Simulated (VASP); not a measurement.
Output of a VASP run:

OUTCAR:
```
 ion  position               nearest neighbor table
   1  0.000  0.000  0.000-   5 2.63   4 2.63   5 2.63   4 2.63   4 2.63   5 2.63   3 3.27   2 3.27
                             2 3.27   3 3.27   2 3.27   3 3.27
   2  0.333  0.667  0.626-   5 2.52   5 2.52   5 2.52   4 2.60   3 2.78   3 2.78   3 2.78   1 3.27
                             1 3.27   1 3.27   4 3.62
   3  0.667  0.333  0.374-   4 2.52   4 2.52   4 2.52   5 2.60   2 2.78   2 2.78   2 2.78   1 3.27
                             1 3.27   1 3.27   5 3.62
   4  0.333  0.667  0.208-   3 2.52   3 2.52   3 2.52   2 2.60   1 2.63   1 2.63   1 2.63   5 3.46
                             5 3.46   5 3.46   2 3.62
   5  0.667  0.333  0.792-   2 2.52   2 2.52   2 2.52   3 2.60   1 2.63   1 2.63   1 2.63   4 3.46
                             4 3.46   4 3.46   3 3.62
  LATTYP: Found a hexagonal cell.
 ALAT       =     3.9756697564
 C/A-ratio  =     1.5640814940
 Subroutine PRICEL returns:
 Original cell was already a primitive cell.
 Subroutine GETGRP returns: Found 12 space group operations
The static configuration has the point symmetry D_3d.
The dynamic configuration has the point symmetry D_3d.
 Subroutine INISYM returns: Found 12 space group operations
 Subroutine IBZKPT returns following result:
 Found     50 irreducible k-points:

 Following reciprocal coordinates:
            Coordinates               Weight
  0.000000  0.000000  0.000000      1.000000
  0.111111  0.000000  0.000000      6.000000
  0.222222  0.000000  0.000000      6.000000
  0.333333 -0.000000  0.000000      6.000000
  0.444444  0.000000  0.000000      6.000000
  0.111111  0.111111  0.000000      6.000000
  0.222222  0.111111  0.000000     12.000000
  0.333333  0.111111  0.000000     12.000000
  0.444444  0.111111  0.000000      6.000000
  0.222222  0.222222  0.000000      6.000000
  0.333333  0.222222  0.000000     12.000000
  0.333333  0.333333  0.000000      2.000000
  0.000000  0.000000  0.200000      2.000000
  0.111111  0.000000  0.200000      6.000000
  0.000000  0.111111  0.200000      6.000000
  0.222222  0.000000  0.200000      6.000000
  0.000000  0.222222  0.200000      6.000000
  0.333333 -0.000000  0.200000      6.000000
 -0.000000  0.333333  0.200000      6.000000
  0.444444  0.000000  0.200000      6.000000
  0.000000  0.444444  0.200000      6.000000
  0.111111  0.111111  0.200000     12.000000
  0.222222  0.111111  0.200000     12.000000
 -0.111111  0.333333  0.200000     12.000000
  0.333333  0.111111  0.200000     12.000000
 -0.111111  0.444444  0.200000     12.000000
  0.444444  0.111111  0.200000     12.000000
  0.222222  0.222222  0.200000     12.000000
  0.333333  0.222222  0.200000     12.000000
 -0.222222 -0.444444  0.200000     12.000000
  0.333333  0.333333  0.200000      4.000000
  0.000000  0.000000  0.400000      2.000000
  0.111111  0.000000  0.400000      6.000000
  0.000000  0.111111  0.400000      6.000000
  0.222222  0.000000  0.400000      6.000000
  0.000000  0.222222  0.400000      6.000000
  0.333333 -0.000000  0.400000      6.000000
 -0.000000  0.333333  0.400000      6.000000
  0.444444  0.000000  0.400000      6.000000
  0.000000  0.444444  0.400000      6.000000
   k-points           NKPTS =     50   k-points in BZ     NKDIM =     50   number of bands    NBANDS=     12
   number of dos      NEDOS =    301   number of ions     NIONS =      5
   total plane-waves  NPLWV =  43200
   dimension x,y,z NGX =    30 NGY =   30 NGZ =   48
   dimension x,y,z NGXF=    60 NGYF=   60 NGZF=   96
   ions per type =               3   2
   PREC   = accura    normal or accurate (medium, high low for compatibility)
   ISTART =      0    job   : 0-new  1-cont  2-samecut
   ICHARG =      2    charge: 1-file 2-atom 10-const
   ISPIN  =      1    spin polarized calculation?
   LNONCOLLINEAR =      F non collinear calculations
   LSORBIT =      F    spin-orbit coupling
   INIWAV =      1    electr: 0-lowe 1-rand  2-diag
   ENCUT  =  500.0 eV  36.75 Ry    6.06 a.u.   7.25  7.25 11.34*2*pi/ulx,y,z
   NELM   =    100;   NELMIN=  2; NELMDL= -5     # of ELM steps
...
```

File OSZICAR:
```
       N       E                     dE             d eps       ncg     rms          rms(c)
DAV:   1     0.642672081576E+02    0.64267E+02   -0.55242E+03  1200   0.103E+03
DAV:   2    -0.809859861620E+01   -0.72366E+02   -0.67286E+02  1504   0.160E+02
DAV:   3    -0.122983653399E+02   -0.41998E+01   -0.40442E+01  1536   0.410E+01
DAV:   4    -0.123672710152E+02   -0.68906E-01   -0.68819E-01  1444   0.552E+00
DAV:   5    -0.123681077682E+02   -0.83675E-03   -0.83664E-03  1468   0.729E-01    0.582E+00
DAV:   6    -0.119639461190E+02    0.40416E+00   -0.38260E-01  1312   0.323E+00    0.389E+00
DAV:   7    -0.118440304092E+02    0.11992E+00   -0.33815E-01  1320   0.313E+00    0.123E+00
DAV:   8    -0.118407572511E+02    0.32732E-02   -0.11355E-02  1368   0.779E-01    0.142E-01
DAV:   9    -0.118402418470E+02    0.51540E-03   -0.21457E-03  1412   0.280E-01    0.279E-02
DAV:  10    -0.118402390487E+02    0.27983E-05   -0.84158E-05  1448   0.684E-02    0.101E-02
DAV:  11    -0.118402366753E+02    0.23734E-05   -0.26750E-06  1332   0.124E-02    0.403E-03
DAV:  12    -0.118402352501E+02    0.14252E-05   -0.44714E-07   772   0.531E-03    0.157E-03
DAV:  13    -0.118402354140E+02   -0.16393E-06   -0.44991E-08   692   0.189E-03
   1 F= 0.12066577E+02 E0= 0.12066790E+02  d E =0.120666E+02
```

### OUTCAR
```
------------------------ aborting loop because EDIFF is reached ----------------------------------------
  FORCE on cell =-STRESS in cart. coord.  units (eV):
  Direction    XX          YY          ZZ          XY          YZ          ZX
  --------------------------------------------------------------------------------------
  Total       23.8971845     23.8974417     23.9971137      0.0000000      0.0000000      0.0000000
  in kB      449.8187689    449.8236106    451.6997450      0.0000000      0.0000000      0.0000000
  external PRESSURE =       0.4473748 kB  Pullay stress =     450.0000000 kB
  volume of cell :       85.12
      direct lattice vectors                 reciprocal lattice vectors
     1.987826854 -3.443035639  0.000000000     0.251530961 -0.145220687  0.000000000
     1.987826854  3.443035639  0.000000000     0.251530961  0.145220687  0.000000000
     0.000000000  0.000000000  6.218271492     0.000000000  0.000000000  0.160816394
 POSITION                                       TOTAL-FORCE (eV/Angst)
 -----------------------------------------------------------------------------------
      0.00000      0.00000      0.00000        -0.000000      0.000000      0.000000
      1.98783      1.14768      3.89263        -0.000000      0.000000     -0.000599
      1.98783     -1.14768      2.32564        -0.000000     -0.000000      0.000599
      1.98783      1.14768      1.29202        -0.000000     -0.000000     -0.004492
      1.98783     -1.14768      4.92625         0.000000      0.000000      0.004492
 -----------------------------------------------------------------------------------
    total drift:                                0.000000     -0.000000     -0.000000
  FREE ENERGIE OF THE ION-ELECTRON SYSTEM (eV)
  ---------------------------------------------------
  free  energy   TOTEN  =       -11.8402354140 eV

  energy  without entropy=      -11.8395986042  energy(sigma->0) =      -11.84002314
  enthalpy is  TOTEN    =        12.0665772353 eV   P V=       23.9068126494

 reached required accuracy - stopping structural energy minimisation
```
(Selected blocks of OUTCAR.)

File POSCAR:
```
Mg3Sb2
1
    1.9878268545    -3.4430356386    -0.0000000000
    1.9878268545     3.4430356386    -0.0000000000
   -0.0000000000     0.0000000000     6.2182714924
Mg Sb
3 2
Direct
  0.0000000000   0.0000000000   1.0000000000
  0.3333330000   0.6666670000   0.6259982550
  0.6666670000   0.3333330000   0.3740017450
  0.3333330000   0.6666670000   0.2077781337
  0.6666670000   0.3333330000   0.7922218663
```

Write an INCAR and KPOINTS that could have produced this output.

One answer among several that fit: the input of the run itself, PBEsol GGA, plane waves, VASP's PBE PAW potentials (set 64).

### INCAR
```
ALGO  =  Normal
EDIFF  =  1E-6
EDIFFG  =  -0.02
ENCUT  =  500
GGA  =  PS
IBRION  =  2
ISIF  =  3
ISMEAR  =  1
LASPH  =  T
LCHARG  =  F
LMAXMIX  =  4
LREAL  =  F
LWAVE  =  F
NELM  =  100
NSW  =  40
PREC  =  Accurate
PSTRESS  =  450
SIGMA  =  0.1
SYSTEM  =  Mg3Sb2
```

**KPOINTS**
```
Automatic
0
Gamma
  9 9 5
0 0 0
```

POTCAR, in this order: Mg Sb (PBE.64 set). Program: vasp_std.

The compound is Mg3Sb2 in the a-la2o3 structure. It was relaxed first under an external pressure of 45 GPa.
